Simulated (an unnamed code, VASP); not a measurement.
**GeCl2 in two plane-wave programs**

Wanted: the spread between two codes on one cell, functional and k mesh. The cell is generated by rule, not measured, and may not be a known phase. The cell is taken from a series of runs on this material, whose earlier steps may have relaxed, scaled, displaced or heated it; both programs get it as it stands.

Calculated with the unnamed code; plane waves, with VASP 6.6.1 beside it; r2SCAN.

The structure was built from a prototype and need not be the compound's stable phase.

## Step 1: The starting structure

The structure is orthorhombic, space group Amm2 (No. 38). The conventional cell has a = 3.945 Å, b = 8.939 Å, c = 8.939 Å, α = 90.00°, β = 90.00°, γ = 90.00°. Nearest to Ge lie 4 Cl at 2.44 to 2.67 Å. Ge has 5 Cl at 2.12 to 2.68 Å nearest. Cl has 3 Ge at 2.67 to 2.68 Å nearest. Nearest to Cl lie 1 Ge at 2.12 Å. Cl has 2 Ge at 2.44 Å nearest. Farther neighbours and most contacts between anions are not listed.

## Step 2: VASP: single point, r2SCAN, pair 1

With cell and atoms fixed, the geometry can't cause a difference; cores, projectors, grids and the points listed under the comparison can.

Lines of VASP's logs that name or quote its potential files are left out.

Input file INCAR:

```
SYSTEM = GeCl2
PREC = Accurate
ENCUT = 550
EDIFF = 1E-06
NELM = 120
ISMEAR = 0
SIGMA = 0.02
LREAL = .FALSE.
ALGO = Normal
METAGGA = R2SCAN
LASPH = .TRUE.
NBANDS = 34
LORBIT = 11
LWAVE = .FALSE.
LCHARG = .FALSE.
ISIF = 2
GGA_COMPAT = .FALSE.
EFERMI = MIDGAP
LMIXTAU = .TRUE.
KPAR = 2
```

Input file POSCAR:

```
GeCl2
1.0
    6.3207850091      0.0000000000      0.0000000000
    0.0000000000      6.3207850091      0.0000000000
    0.0000000000      0.0000000000      3.9452370847
Ge Cl
2 4
Direct
    0.0053026209      0.9946973791      0.0000000000
    0.5258897677      0.4741102323      0.5000000000
    0.3024888381      0.2947989821      0.0000000000
    0.7052010179      0.6975111619      0.0000000000
    0.7628454816      0.2371545184      0.5000000000
    0.1655576614      0.8344423386      0.5000000000
```

Input file KPOINTS:

```
Automatic mesh
0
Gamma
4 4 8
0 0 0
```

Potentials, in the order of the species: Ge_d and Cl (PBE family, release 64).

The run is started by

```sh
$ mpirun -np 2 vasp_std
```

Numbers of over 12 decimals in the logs are rounded to 6 here.

The program printed:

```text
[banner, memory and clock lines left out]
running    2 mpi-ranks, on    1 nodes
 distrk:  each k-point on    1 cores,    2 groups
 distr:  one band on    1 cores,    1 groups

 POSCAR found type information on POSCAR GeCl
 POSCAR found :  2 types and       6 ions
|                                                                             |
|               ----> ADVICE to this user running VASP <----                  |
|                                                                             |
|     You enforced a specific xc type in the INCAR file but a different       |
|     [... a line on the potential file left out ...]
|     I HOPE YOU KNOW WHAT YOU ARE DOING!                                     |
|                                                                             |

 LDA part: xc-table for (None), standard interpolation
 POSCAR, INCAR and KPOINTS ok, starting setup
 FFT: planning ... GRIDC
 FFT: planning ... GRID_SOFT
 FFT: planning ... GRID
 WAVECAR not read
 entering main loop
       N       E                     dE             d eps       ncg     rms          rms(c)
DAV:   1     0.582250197213E+03    0.58225E+03   -0.27671E+04  3034   0.304E+03
DAV:   2     0.502295942552E+02   -0.53202E+03   -0.51750E+03  2548   0.825E+02
DAV:   3    -0.601601357674E+02   -0.11039E+03   -0.10861E+03  2806   0.208E+02
DAV:   4    -0.672418738477E+02   -0.70817E+01   -0.70395E+01  2936   0.642E+01
DAV:   5    -0.674463443160E+02   -0.20447E+00   -0.20398E+00  3016   0.108E+01    0.109E+01
DAV:   6    -0.612850758130E+02    0.61613E+01   -0.26416E+00  3082   0.148E+01    0.752E+00
DAV:   7    -0.535394029085E+02    0.77457E+01   -0.26287E+00  2650   0.869E+00    0.189E+00
DAV:   8    -0.560993057169E+02   -0.25599E+01   -0.13777E+00  2728   0.664E+00    0.152E+00
DAV:   9    -0.564187731054E+02   -0.31947E+00   -0.24519E-01  2936   0.335E+00    0.108E+00
DAV:  10    -0.564655625547E+02   -0.46789E-01   -0.25251E-01  2504   0.406E+00    0.688E-01
DAV:  11    -0.564222433454E+02    0.43319E-01   -0.25249E-01  2384   0.406E+00    0.259E-01
DAV:  12    -0.564322204087E+02   -0.99771E-02   -0.89270E-03  2852   0.727E-01    0.230E-01
DAV:  13    -0.564350808840E+02   -0.28605E-02   -0.24162E-03  2436   0.391E-01    0.170E-01
DAV:  14    -0.564400666487E+02   -0.49858E-02   -0.30120E-03  2418   0.461E-01    0.600E-02
DAV:  15    -0.564439276454E+02   -0.38610E-02   -0.17179E-03  2420   0.331E-01    0.771E-02
DAV:  16    -0.564439045900E+02    0.23055E-04   -0.18524E-04  2448   0.116E-01    0.659E-02
DAV:  17    -0.564439151306E+02   -0.10541E-04   -0.62957E-05  2732   0.702E-02    0.416E-02
DAV:  18    -0.564439610058E+02   -0.45875E-04   -0.12431E-04  2382   0.861E-02    0.238E-02
DAV:  19    -0.564439834454E+02   -0.22440E-04   -0.21949E-05  2104   0.389E-02    0.135E-02
DAV:  20    -0.564440114012E+02   -0.27956E-04   -0.73792E-06  2144   0.287E-02    0.799E-03
DAV:  21    -0.564440138243E+02   -0.24232E-05   -0.15892E-06  1826   0.107E-02    0.454E-03
DAV:  22    -0.564440131782E+02    0.64611E-06   -0.31525E-07  1250   0.434E-03
   1 F= -.56444013E+02 E0= -.56444013E+02  d E =0.000000E+00
```

Parts of OUTCAR (step 2):

```text
ion  position               nearest neighbor table
   1  0.005  0.995  0.000-   6 2.44   6 2.44   3 2.67   4 2.67
   2  0.526  0.474  0.500-   5 2.12   4 2.68   3 2.68   3 2.68   4 2.68
   3  0.302  0.295  0.000-   1 2.67   2 2.68   2 2.68
   4  0.705  0.698  0.000-   1 2.67   2 2.68   2 2.68
   5  0.763  0.237  0.500-   2 2.12
   6  0.166  0.834  0.500-   1 2.44   1 2.44

  LATTYP: Found a simple tetragonal cell.
 ALAT       =     6.3207850091
 C/A-ratio  =     0.6241688460

 Subroutine GETGRP returns: Found  4 space group operations
 (whereof  4 operations were pure point group operations)

The static configuration has the point symmetry C_2v.

 Found     35 irreducible k-points:

   k-points           NKPTS =     35   k-points in BZ     NKDIM =     35   number of bands    NBANDS=     34

   dimension x,y,z NGX =    48 NGY =   48 NGZ =   30
   dimension x,y,z NGXF=    96 NGYF=   96 NGZF=   60

   ENCUT  =  550.0 eV  40.42 Ry    6.36 a.u.  12.09 12.09  7.54*2*pi/ulx,y,z

   NELECT =      56.0000    total number of electrons

 k-points in reciprocal lattice and weights: Automatic mesh
   0.00000000  0.00000000  0.00000000       0.008
   0.25000000  0.00000000  0.00000000       0.031
   0.50000000  0.00000000  0.00000000       0.016
   0.25000000  0.25000000  0.00000000       0.016
  -0.25000000  0.25000000  0.00000000       0.016
   0.50000000  0.25000000  0.00000000       0.031
   0.50000000  0.50000000  0.00000000       0.008
   0.00000000  0.00000000  0.12500000       0.016
   0.25000000  0.00000000  0.12500000       0.062
[...]
0.50000000  0.25000000  0.50000000       0.031
   0.50000000  0.50000000  0.50000000       0.008

 average (electrostatic) potential at core
       1 -82.8725       2 -82.2704       3 -96.6055       4 -96.6055       5 -97.3365
       6 -97.3392

 E-fermi :   2.6325

 k-point     1 :       0.0000    0.0000    0.0000
  band No.  band energies     occupation
    ...
     24      -0.9252      2.00000
     25      -0.8253      2.00000
     26      -0.5245      2.00000
     27      -0.3253      2.00000
     28       1.4733      2.00000
     29       3.5950      0.00000
     30       4.1808      0.00000
     31       4.8308      0.00000
     32       6.5635      0.00000
     33       7.0639      0.00000
    ...

 k-point     2 :       0.2500    0.0000    0.0000
  band No.  band energies     occupation
    ...
     24      -0.8775      2.00000
     25      -0.8591      2.00000
     26      -0.4751      2.00000
     27      -0.3295      2.00000
     28       1.1509      2.00000
     29       3.7244      0.00000
     30       4.4730      0.00000
     31       5.0753      0.00000
     32       6.1638      0.00000
     33       6.6808      0.00000
    ...

 k-point     3 :       0.5000    0.0000    0.0000
  band No.  band energies     occupation
    ...
     24      -0.8695      2.00000
     25      -0.8218      2.00000
     26      -0.5769      2.00000
     27       0.1601      2.00000
     28       0.4893      2.00000
     29       3.8645      0.00000
     30       4.9335      0.00000
     31       5.5015      0.00000
     32       5.6333      0.00000
     33       6.1353      0.00000
    ...

  Total        3.8383486      3.8383486      2.3577472     -3.4179108      0.0000000      0.0000000
  in kB       39.0157407     39.0157407     23.9658411    -34.7421082      0.0000000      0.0000000
  external PRESSURE =      33.9991075 kB  Pullay stress =       0.0000000 kB

  energy-cutoff  :      550.00
  volume of cell :      157.62
      direct lattice vectors                 reciprocal lattice vectors
     6.320785009  0.000000000  0.000000000     0.158208197  0.000000000  0.000000000
     0.000000000  6.320785009  0.000000000     0.000000000  0.158208197  0.000000000
     0.000000000  0.000000000  3.945237085     0.000000000  0.000000000  0.253470192

 POSITION                                       TOTAL-FORCE (eV/Angst)
 -----------------------------------------------------------------------------------
      0.03352      6.28727      0.00000        -0.292573      0.292573      0.000000
      3.32404      2.99675      1.97262        -1.601009      1.601009      0.000000
      1.91197      1.86336      0.00000        -0.227719     -0.261726      0.000000
      4.45742      4.40882      0.00000         0.261726      0.227719      0.000000
      4.82178      1.49900      1.97262         1.480199     -1.480199      0.000000
      1.04645      5.27433      1.97262         0.379376     -0.379376      0.000000
 -----------------------------------------------------------------------------------
    total drift:                                0.008384     -0.008384      0.000000

  FREE ENERGIE OF THE ION-ELECTRON SYSTEM (eV)
  ---------------------------------------------------
  free  energy   TOTEN  =       -56.4440131782 eV

  energy  without entropy=      -56.4440131782  energy(sigma->0) =      -56.44401318

 total charge
# of ion       s       p       d       tot
------------------------------------------
    1        1.407   0.562  10.033  12.002
    2        1.385   0.677  10.067  12.128
    3        1.614   3.526   0.000   5.140
    4        1.614   3.526   0.000   5.140
    5        1.616   3.585   0.000   5.201
    6        1.618   3.530   0.000   5.147
--------------------------------------------------
tot          9.254  15.405  20.100  44.759

[... 3 further parts left out ...]
```

The run ends at a pressure of 3.40 GPa, with forces up to 2.3 eV/Å.

## Step 3: unnamed code: single point, r2SCAN, pair 1

The unnamed code runs on its default PAW (the set named soft_2) files.

The same cell, functional, mesh and smearing now go to the unnamed code, which takes its cutoff from its data sets.

Input file input.yaml:

```yaml
crystal:
  lattice:
    - [6.3207850091, 0.0, 0.0]
    - [0.0, 6.3207850091, 0.0]
    - [0.0, 0.0, 3.9452370847]
  atoms:
    - { symbol: Ge, position: [0.0053026209, -0.0053026209, 0.0] }
    - { symbol: Ge, position: [0.5258897677, 0.4741102323, 0.5] }
    - { symbol: Cl, position: [0.3024888381, 0.2947989821, 0.0] }
    - { symbol: Cl, position: [0.7052010179, 0.6975111619, 0.0] }
    - { symbol: Cl, position: [0.7628454816, 0.2371545184, 0.5] }
    - { symbol: Cl, position: [0.1655576614, 0.8344423386, 0.5] }
kpoints:
  mp_grid: { grid: [4, 4, 8] }
hamiltonian:
  xc: r2scan
scf:
  occupations: { method: gaussian, width: 0.02 }
output:
  forces: true
  stress: true
  eigenvalues: true
  write_density: true
  write_potential: true
  elf: true
  volumetric_format: npy
```

The run is started by

```sh
$ dft run input.yaml --threads 8 --pin off --max-ram 14336MiB --backend cpu --events-out ev --progress --plain --runs-dir out
```

The program printed:

```text
Engine: dft, aarch64-unknown-linux-gnu
Pseudopotentials: kind: paw
Pseudopotential: Ge, paw, valence charge 14, recommended cutoff 500 eV (meta_gga), Ge.paw
Pseudopotential: Cl, paw, valence charge 7, recommended cutoff 500 eV (meta_gga), Cl.paw
Functional definition: r2SCAN
  parameter k0 = 0.174
  parameter k1 = 0.065
  parameter a1 = 4.9479
  exchange = r2scan_x(k0 = k0, k1 = k1, a1 = a1)
  correlation = r2scan_c
Crystal: 6 atoms, lattice volume = 157.621 Å³
Basis set: ecut = 500 eV, 4059 PW (Γ), exchange–correlation on 192×192×120 points (64 copies of the dense FFT grid, shifted against one another)
Bands: 34, of which v1, the nominal top of the filled ones, is band 28 counted from 1 (27 counted from 0)
Symmetry: 4 space group operations
Space group: Amm2 (ITA 38), of the structure as read, at distance tolerance 5.4e-5 Å
k-points: 35 of 128 (time reversal used)
Non-local potential: Ge, projectors of the file, l = 0: 2, l = 1: 2, l = 2: 3, l = 3: 1
Non-local potential: Cl, projectors of the file, l = 0: 2, l = 1: 2, l = 2: 2
PAW form: soft (Blöchl's): semilocal exchange-correlation on the pseudo side does not see the compensation charge
PAW frozen core: Ge, regenerated for the run's functional (the file was generated under x = pbe(κ = 0.804, μ = 0.219515), c = pbe(β = 0.066725))
PAW frozen core: Cl, regenerated for the run's functional (the file was generated under x = pbe(κ = 0.804, μ = 0.219515), c = pbe(β = 0.066725))
PAW one-centre angular grid: Ge, 590 points (default); XC on 160 Gauss nodes
PAW one-centre angular grid: Cl, 302 points (default); XC on 160 Gauss nodes
Initial density: superposition of atomic densities (neutral atoms: chi_scale 0, normalization atom), corrected by the library's trained network
Initial wavefunctions: pseudopotential atomic-orbital guess
Functional: x = r2scan, c = r2scan; τ floored in thin density (d = 2e-4 eV/Å³)
SCF iter   1: F=—  HF=-12944.451546 eV  |F-HF|=—  |Δ(HF+E_count)|=         —  Δρ=5.27e-3  dr2=3.08e-2  dr2_τ=1.61e-2  ethr=1.77e-3  ⟨swp⟩=6.6  Hψ=5233  notcnv=0
preconditioner: auto → Resta (q_TF=auto, 2.296 Å⁻¹)  ε∞=3.7  [insulator: Δε(μ)=1.941 eV  Ē_g=10.895 eV  σ=0.020 eV  W_gap=1.00  n_scr=38 (ndim 8)  ℏωp=17.7 eV  f_vac=0.122  D(μ)=0.00/eV (n_scr^D=0)  ε∞_Penn≈3.7]
SCF iter   2: F=—  HF=-12944.478643 eV  |F-HF|=—  |Δ(HF+E_count)|=   2.71e-2  Δρ=2.55e-3  dr2=9.43e-3  dr2_τ=1.71e-4  ethr=5.50e-5  ⟨swp⟩=2.6  Hψ=2638  notcnv=0  defer=47
SCF iter   3: F=—  HF=-12944.477819 eV  |F-HF|=—  |Δ(HF+E_count)|=   8.25e-4  Δρ=1.02e-3  dr2=1.44e-3  dr2_τ=3.31e-5  ethr=1.68e-5  ⟨swp⟩=2.3  Hψ=1807  notcnv=0  defer=47
SCF iter   4: F=—  HF=-12944.477855 eV  |F-HF|=—  |Δ(HF+E_count)|=   3.68e-5  Δρ=1.77e-4  dr2=4.95e-5  dr2_τ=2.98e-6  ethr=2.56e-6  ⟨swp⟩=2.0  Hψ=2216  notcnv=0  defer=47
SCF iter   5: F=—  HF=-12944.477952 eV  |F-HF|=—  |Δ(HF+E_count)|=   9.62e-5  Δρ=5.37e-5  dr2=6.78e-6  dr2_τ=4.41e-7  ethr=8.84e-8  ⟨swp⟩=2.0  Hψ=1948  notcnv=0  defer=47
SCF iter   6: F=—  HF=-12944.477956 eV  |F-HF|=—  |Δ(HF+E_count)|=   3.81e-6  Δρ=1.64e-5  dr2=6.50e-7  dr2_τ=4.41e-8  ethr=1.21e-8  ⟨swp⟩=2.0  Hψ=1948  notcnv=0  defer=47
SCF iter   7: F=—  HF=-12944.477956 eV  |F-HF|=—  |Δ(HF+E_count)|=   1.67e-7  Δρ=7.14e-6  dr2=9.46e-8  dr2_τ=2.28e-9  ethr=1.79e-10  ⟨swp⟩=14.2  Hψ=8998  notcnv=0
SCF iter   8: F=-12944.477956 eV  HF=-12944.477956 eV  |F-HF|=1.10e-8  |Δ(HF+E_count)|=  8.15e-10  Δρ=2.76e-6  dr2=1.35e-8  dr2_τ=6.53e-10  ethr=1.69e-10  ⟨swp⟩=8.0  Hψ=7873  notcnv=0
SCF 1 converged in 8 iterations: F = -12944.477956 eV  dr2 = 1.35e-8
  greatest PAW one-centre occupation: 0.998 electrons in one spin orbital (limit 2), on the Ge atom at site 1 (counted from 0), in its partial waves of l = 2
SCF converged after 8 iterations
Free energy (F): -12944.477956 eV
Harris-Foulkes:  -12944.477956 eV  (|F-HF|=1.10e-8)
Internal energy: -12944.477956 eV  (E = F + TS)
E sigma→0 (E₀):  -12944.477956 eV
Fermi energy:    4.435485 eV
--- Per-component energies (eV) ---
  E_band       = -546.235250
  E_kinetic    = 860.532692
  E_local      = -6783.355478  (includes V_loc(G=0)·N_el)
  E_nonlocal   = 940.696976
  E_hartree    = 2837.639658
  E_xc         = -552.958966
  E_vxc        = -672.515915  (∫ρ·V_xc dr)
  E_paw        = -6718.576045  (= ΣΔE_a)
  E_vpaw       = -603.086997  (= ΣTr[D̂ρ^β])
  E_aug_tail   = 0.000177  (compensation charges beyond the density's cutoff)
  E_vtau       = 36.213295  (kinetic-family band-sum trace: ∫τ·v_τ [+ j·A + Jᵃ·Aᵃ] dr)
  E_ewald      = -3525.739812
  E_core_change = -2.717159  (= ΣΔE_core)
  E_smearing   = -0.000000  (= −TS)
  E_closure    = 0.000000  (closes the sum)
  Σ components = -12944.477956   (vs F -12944.477956, Δ=0.00e0)
--- Forces (eV/Å), atoms counted from 1 ---
  atom   1  Ge    -0.29263712     0.29263712     0.00000000
  atom   2  Ge    -1.59859303     1.59859303     0.00000000
  atom   3  Cl    -0.22702477    -0.26320088     0.00000000
  atom   4  Cl     0.26320088     0.22702477     0.00000000
  atom   5  Cl     1.47172539    -1.47172539     0.00000000
  atom   6  Cl     0.38331774    -0.38331774     0.00000000
  max |Σ_I F_I| component: 1.09e-5 eV/Å
--- Stress (GPa, compression-positive) ---
        3.976816      -3.449234       0.000000
       -3.449234       3.976816       0.000000
        0.000000       0.000000       2.528273
  P = ⅓ Tr σ = 3.4940 GPa (34.940 kbar)
--- Band table (eV; the first three rows and the last of 35) ---
  k-point 0: bands = [... 24 lower, 0.9865, 1.2854, 1.4874, 3.2760, 5.3978, 5.9815, 6.6178, 8.3603, ... 2 higher]
  k-point 1: bands = [... 24 lower, 0.9648, 1.4650, 1.4682, 3.4278, 5.7174, 6.3221, 6.7148, 8.3798, ... 2 higher]
  k-point 2: bands = [... 24 lower, 0.9901, 1.3157, 1.8105, 3.4731, 6.4603, 6.9544, 7.2218, 8.4402, ... 2 higher]
  k-point 34: bands = [... 24 lower, 1.1873, 1.1898, 1.3599, 2.4144, 7.3287, 7.7964, 7.8001, 8.0365, ... 2 higher]
```

Run time: 12 s. Hardware: 8 threads of Arm Neoverse N1, shared host; peak memory 0.89 GiB.

In the SCF lines HF is the Harris–Foulkes energy and dr2 the Hartree energy of the density residual, in eV; the loop may stop once dr2 is under the threshold and the program's other checks hold. Hψ counts applications of the Hamiltonian.

The run ends at a pressure of 3.49 GPa, with forces up to 2.3 eV/Å.

## Step 4: Side by side

Known differences besides the potentials themselves: VASP keeps PBE cores, the unnamed code makes them for the functional; the cutoff is 500 eV in the unnamed code and 550 eV in VASP. Total energies have different zeros and are not compared.

Compared:

| quantity | unnamed code | VASP | difference |
| --- | --- | --- | --- |
| pressure (GPa) | 3.49 | 3.40 | +0.09 |
| gap on the k mesh (eV) | 1.925 | 1.925 | 0.000 |

Forces (eV/Å; atoms numbered as in POSCAR):

| atom | unnamed code x, y, z | VASP x, y, z |
| --- | --- | --- |
| Ge1 | -0.293, 0.293, 0.000 | -0.293, 0.293, 0.000 |
| Ge2 | -1.599, 1.599, 0.000 | -1.601, 1.601, 0.000 |
| Cl3 | -0.227, -0.263, 0.000 | -0.228, -0.262, 0.000 |
| Cl4 | 0.263, 0.227, 0.000 | 0.262, 0.228, 0.000 |
| Cl5 | 1.472, -1.472, 0.000 | 1.480, -1.480, 0.000 |
| Cl6 | 0.383, -0.383, 0.000 | 0.379, -0.379, 0.000 |

The forces differ by 3.3 meV/Å r.m.s., which is 0.4 % of the r.m.s. force of 0.753 eV/Å (both taken over all components). A gap on the mesh is an upper bound, since the band edges may lie between its points.

## Step 5: unnamed code: single point, r2SCAN, pair 2

A single point takes one fixed geometry, so differences don't come from the geometry; what else differs is listed under the comparison.

The cell is taken from a series of runs on this material, whose earlier steps may have relaxed, scaled, displaced or heated it; both programs get it as it stands.

Input file input.yaml:

```yaml
crystal:
  lattice:
    - [6.3207850091, 0.0, 0.0]
    - [0.0, 6.3207850091, 0.0]
    - [0.0, 0.0, 3.9452370847]
  atoms:
    - { symbol: Ge, position: [-0.0077535039, -0.0051173549, 0.0] }
    - { symbol: Ge, position: [0.4922464961, 0.5051173549, 0.5] }
    - { symbol: Cl, position: [0.3065866038, 0.3084980742, 0.0] }
    - { symbol: Cl, position: [0.7092987836, 0.7112102541, 0.0] }
    - { symbol: Cl, position: [0.8065866038, 0.1915019258, 0.5] }
    - { symbol: Cl, position: [0.2092987836, 0.7887897459, 0.5] }
kpoints:
  mp_grid: { grid: [4, 4, 8] }
hamiltonian:
  xc: r2scan
scf:
  occupations: { method: gaussian, width: 0.02 }
output:
  forces: true
  stress: true
  eigenvalues: true
```

The program printed:

```text
[...]
Crystal: 6 atoms, lattice volume = 157.621 Å³
Basis set: ecut = 500 eV, 4059 PW (Γ), exchange–correlation on 192×192×120 points (64 copies of the dense FFT grid, shifted against one another)
Bands: 34, of which v1, the nominal top of the filled ones, is band 28 counted from 1 (27 counted from 0)
Symmetry: 4 space group operations
[...]
k-point 0: bands = [... 24 lower, 1.2022, 1.2143, 1.6008, 3.1579, 5.6810, 5.6909, 6.3733, 8.3080, ... 1 higher]
  k-point 1: bands = [... 24 lower, 1.1839, 1.2913, 1.5433, 3.2905, 6.0485, 6.0819, 6.4040, 8.3117, ... 1 higher]
  k-point 2: bands = [... 24 lower, 1.0701, 1.3619, 1.6325, 3.3052, 6.5972, 6.8498, 6.8648, 8.3021, ... 1 higher]
  k-point 44: bands = [... 24 lower, 1.0475, 1.0475, 1.7991, 1.7991, 7.4614, 7.4614, 7.6408, 7.6408, ... 1 higher]
[key lines of the parts left out:]
SCF converged after 7 iterations
Free energy (F): -12944.739304 eV
Fermi energy:    4.450209 eV
P = ⅓ Tr σ = 0.3717 GPa (3.717 kbar)
```

Wall time 8.8 s (8 threads of Arm Neoverse N1, shared host); peak memory 0.88 GiB.

The run ends at a pressure of 0.37 GPa, with forces up to 0.12 eV/Å.

[end of part 1 of 2]

[Lines on the potential files, build, host, timing and source positions are cut from VASP's logs without a mark.]

[Logs are printed without paths, hosts, clocks, repeated set-up lines and the standing remarks that a program may print on its own settings, such as how far it seeks lower states.]

[Hosts, paths, dates, database ids (printed as entryN), source tags and the programs' standing remarks are cut or masked in the printed files.]

[VASP runs that did not converge can be left out without a line of their own.]
